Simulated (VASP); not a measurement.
A 63-atom supercell of CdTe (zinc blende) holds Te vacancy in charge state +0. It is relaxed twice, with the total moment held at 0 and at 2 μB. The numbers are results of PBE GGA, VASP's PBE PAW potentials (set 64) (plane waves; VASP), not measurements. Settings: PREC = Normal, LREAL = Auto, ISYM = 0, EDIFF = 1E-5, 400 eV cut-off, 1×1×1 Γ-centred mesh, Gaussian smearing of 0.050 eV, potentials Cd Te.

The supercell is sampled at Γ alone, which is coarse: total energies, pressure and levels can be off, energies of defects by several tenths of an eV.

Question: Which spin state lies lower, and by how much?

Answer: The state with 0 μB lies lower, by 1.02 eV.

The cell is a supercell with a defect, built from CdTe (zinc blende).
